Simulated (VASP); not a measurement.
A convergence study with VASP on SiC (zinc blende): one setting is varied, all else stays as given below, so the limit is that of these other settings.

```yaml
crystal:
  lattice:
    - [0.00000, 2.18000, 2.18000]
    - [2.18000, 0.00000, 2.18000]
    - [2.18000, 2.18000, 0.00000]
  atoms:
    - { symbol: Si, position: [0.00000, 0.00000, 0.00000] }
    - { symbol: C, position: [0.25000, 0.25000, 0.25000] }
```

Computed with PBE GGA, VASP's PBE PAW potentials (set 64) (plane waves; VASP 6.6.1). The tightest run used: 700 eV cut-off, 20×20×20 Γ-centred mesh, Gaussian smearing of 0.010 eV, potentials Si C. The Γ modes are without LO–TO splitting, so the highest one listed is the transverse optical mode; the true longitudinal mode lies higher.

```json
[
 {"setting": "4×4×4 mesh", "mean ε∞": "9.42", "highest Γ mode (cm⁻¹)": "789.4", "irreducible k-points": "8"},
 {"setting": "6×6×6 mesh", "mean ε∞": "7.56", "highest Γ mode (cm⁻¹)": "787.1", "irreducible k-points": "16"},
 {"setting": "8×8×8 mesh", "mean ε∞": "7.11", "highest Γ mode (cm⁻¹)": "786.8", "irreducible k-points": "29"}
]
```

**Question.** These are the cheaper rows. Estimate the results at 20×20×20 mesh, and how far the last row shown lies from them.

**Answer.** 
```tsv
quantity	tightest run	last row shown is off by
mean ε∞	6.96	0.15
highest Γ mode (cm⁻¹)	786.7	0.1
```

Left out are rungs that failed or repeat a setting and relaxations that didn't move; long series are thinned to 24 rows.

The compound is SiC in the zinc blende structure. The cell was not relaxed at this level.
